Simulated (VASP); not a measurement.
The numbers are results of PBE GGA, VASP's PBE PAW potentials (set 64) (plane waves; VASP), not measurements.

A VASP calculation is set up with these files.

### INCAR
```
SYSTEM = ZnCu2SnS4
PREC = Accurate; ENCUT = 300; LREAL = .False.
LASPH = .True.
EDIFF = 1E-6; NELM = 100; ALGO = Normal
LMAXMIX = 4
ISMEAR = -1; SIGMA = 0.1
GGA = PE
ISIF = 2
LWAVE = .False.; LCHARG = .False.
```

File KPOINTS_OPT:
```
k-points along high-symmetry lines
6
Line-mode
Reciprocal
  0.000000   0.000000   0.000000 ! GAMMA
  0.000000   0.000000   0.500000 ! X

  0.000000   0.000000   0.500000 ! X
  0.250000   0.250000   0.250000 ! P

  0.250000   0.250000   0.250000 ! P
  0.000000   0.500000   0.000000 ! N

  0.000000   0.500000   0.000000 ! N
  0.000000   0.000000   0.000000 ! GAMMA

  0.000000   0.000000   0.000000 ! GAMMA
  0.500000   0.500000  -0.500000 ! M

  0.500000   0.500000  -0.500000 ! M
  0.312479   0.687521  -0.312479 ! S

 -0.312479   0.312479   0.312479 ! S_0
  0.000000   0.000000   0.000000 ! GAMMA

  0.000000   0.000000   0.500000 ! X
 -0.124957   0.124957   0.500000 ! R

  0.500000   0.500000  -0.124957 ! G
  0.500000   0.500000  -0.500000 ! M
```

### POSCAR
```
ZnCu2SnS4
10.8570520
 -0.2499574470   0.2499574470   0.5000000000
  0.2499574470  -0.2499574470   0.5000000000
  0.2499574470   0.2499574470  -0.5000000000
Zn Cu Sn S
1 2 1 4
Cart
  0.0000000000   0.2499574470   0.2500000000
  0.0000000000   0.0000000000   0.0000000000
  0.2499574470   0.0000000000   0.2500000000
  0.0000000000   0.0000000000   0.5000000000
  0.1211043831   0.1176449720   0.1289900000
  0.1176449720   0.3788105109  -0.1289900000
  0.1288530639   0.1323124750   0.6289900000
  0.1323124750  -0.1288530639   0.3710100000
```

File KPOINTS:
```
Automatic mesh
0
Gamma
4 4 4
0 0 0
```

POTCAR, in this order: Zn Cu Sn_d S (PBE.64 set). Program: vasp_std.

What will the output report for the number of irreducible k-points (NKPTS), largest plane-wave count, number of space-group operations, FFT grid (NGX, NGY, NGZ)?

```json
{
  "number of irreducible k-points (NKPTS)": "14",
  "largest_plane_wave_count": "1914",
  "number_of_space_group_operations": "4",
  "FFT grid (NGX, NGY, NGZ)": "40 × 40 × 40"
}
```

The structure comes from a computed database's ZnCu2SnS4 entry. The cell was not relaxed at this level. The k-mesh is coarse (spacing up to 0.41 per Å, 2π included), so energies from this run may not be converged in it; the counts above simply follow from the setup.
